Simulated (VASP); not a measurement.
Here is the system:

```yaml
crystal:
  lattice:
    - [5.47559, 0.00000, 0.00000]
    - [0.00000, 5.47559, 0.00000]
    - [0.00000, 0.00000, 19.92379]
  atoms:
    - { symbol: Ir, position: [0.25000, 0.25000, 0.35820] }
    - { symbol: Ir, position: [0.75000, 0.25000, 0.35820] }
    - { symbol: Ir, position: [0.25000, 0.75000, 0.35820] }
    - { symbol: Ir, position: [0.75000, 0.75000, 0.35820] }
    - { symbol: Ir, position: [0.00000, 0.00000, 0.44998] }
    - { symbol: Ir, position: [0.50000, 0.00000, 0.44998] }
    - { symbol: Ir, position: [0.00000, 0.50000, 0.44998] }
    - { symbol: Ir, position: [0.50000, 0.50000, 0.44998] }
    - { symbol: Ir, position: [0.25000, 0.25000, 0.55002] }
    - { symbol: Ir, position: [0.75000, 0.25000, 0.55002] }
    - { symbol: Ir, position: [0.25000, 0.75000, 0.55002] }
    - { symbol: Ir, position: [0.75000, 0.75000, 0.55002] }
    - { symbol: Ir, position: [0.00000, 0.00000, 0.64180] }
    - { symbol: Ir, position: [0.50000, 0.00000, 0.64180] }
    - { symbol: Ir, position: [0.00000, 0.50000, 0.64180] }
    - { symbol: Ir, position: [0.50000, 0.50000, 0.64180] }
```

Level of theory: PBE GGA, VASP's PBE PAW potentials (set 64) (plane waves; VASP 6.6.1). Run with PREC = Normal, 400 eV cut-off, 5×5×1 Γ-centred mesh, first-order Methfessel-Paxton smearing of 0.10 eV, potentials Ir.

Unless said otherwise, spin-orbit coupling is left out, though it shifts the bands of the heavy elements here.

### Question
What does the run give for the energy per atom (σ→0), band gap (on the k-mesh) with the smallest direct gap where there is one?

### Answer

| Item | Value |
|---|---|
| band gap (on the k-mesh) | none (metal, semimetal or under 0.01 eV) |
| energy per atom (σ→0) | -8.168 eV/atom |

Only differences to runs with the same potentials and settings are physical.

The cell is a thin slab with vacuum, built from Ir (fcc): (100) face.
